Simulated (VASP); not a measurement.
Level of theory: rev-vdW-DF2, VASP's PBE PAW potentials (set 64) (plane waves; VASP).

Input for VASP

KPOINTS:
```
Automatic mesh
0
Gamma
7 7 7
0 0 0
```

POSCAR:
```
HgS
1.0
  0.0000000000   2.9250000000   2.9250000000
  2.9250000000   0.0000000000   2.9250000000
  2.9250000000   2.9250000000   0.0000000000
Hg S
1 1
Cartesian
  0.0000000000   0.0000000000   0.0000000000
  1.4625000000   1.4625000000   1.4625000000
```

**INCAR**
```
! general
SYSTEM   = HgS
PREC     = Accurate
ENCUT    = 520
LREAL    = .FALSE.
LASPH    = .TRUE.

! electronic loop
EDIFF    = 1E-6
NELM     = 100
ALGO     = Normal
LMAXMIX  = 6

! smearing
ISMEAR   = 0
SIGMA    = 0.05

! functional
GGA      = MK
LUSE_VDW = .TRUE.
AGGAC    = 0.0
PARAM1   = 0.1234568
PARAM2   = 0.7114
ZAB_VDW  = -1.8867

! ions
IBRION   = 2
NSW      = 60
ISIF     = 3
EDIFFG   = -0.01

! output
LWAVE    = .FALSE.
LCHARG   = .FALSE.
```

POTCAR, in this order: Hg S (PBE.64 set). Program: vasp_std.

Energy and stress use the plane-wave basis of the starting cell. Unless said otherwise, spin-orbit coupling is left out, though it shifts the bands of the heavy elements here.

Predict the energy per atom (σ→0), volume per atom, band gap (on the k-mesh).

```yaml
energy per atom (σ→0): -0.415 eV/atom
band gap (on the k-mesh): none (metal, semimetal or under 0.01 eV)
volume_per_atom: 26.40 Å³/atom
```

OSZICAR:
```
...
DAV:   1    -0.899088568628E+00   -0.73420E-01   -0.14303E+00   530   0.154E+01    0.195E+00
DAV:   2    -0.836177373717E+00    0.62911E-01   -0.15252E-01   550   0.623E+00    0.706E-01
DAV:   3    -0.829939331109E+00    0.62380E-02   -0.21257E-02   550   0.160E+00    0.675E-01
DAV:   4    -0.829505835117E+00    0.43350E-03   -0.13006E-03   535   0.443E-01    0.856E-02
DAV:   5    -0.829428818692E+00    0.77016E-04   -0.43388E-04   625   0.336E-01    0.594E-02
DAV:   6    -0.829431262044E+00   -0.24434E-05   -0.46204E-05   555   0.901E-02    0.199E-02
DAV:   7    -0.829431615785E+00   -0.35374E-06   -0.37117E-07   310   0.735E-03
   3 F= -.82943162E+00 E0= -.82931918E+00  d E =-.272476E-01
```

The compound is HgS in the zinc blende structure, metacinnabar; cinnabar is the stable form. This run relaxes it. Symmetry was kept, so distortions that lower it aren't found.
